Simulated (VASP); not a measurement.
Bulk ZnSe (zinc blende, no vacuum), strained as a (110) film would be: strain along the in-plane [001] axis, the other in-plane axis held at its unstrained length, normal axis and ions relaxed with LDA. Gaps from LDA in VASP (PAW), over mesh and path in the film cell's folded zone.

```csv
strain (%),gap (eV)
-1,1.254
+1,1.228
```

**Question.** Take the line through the two rows and predict the gap at -2 %.

**Answer.** The slope is -0.013 eV per cent, which gives 1.241 + (-0.013)(-2) = 1.27 eV. The run gave 1.25 eV, -0.02 eV from the line.

The compound is ZnSe in the zinc blende structure.
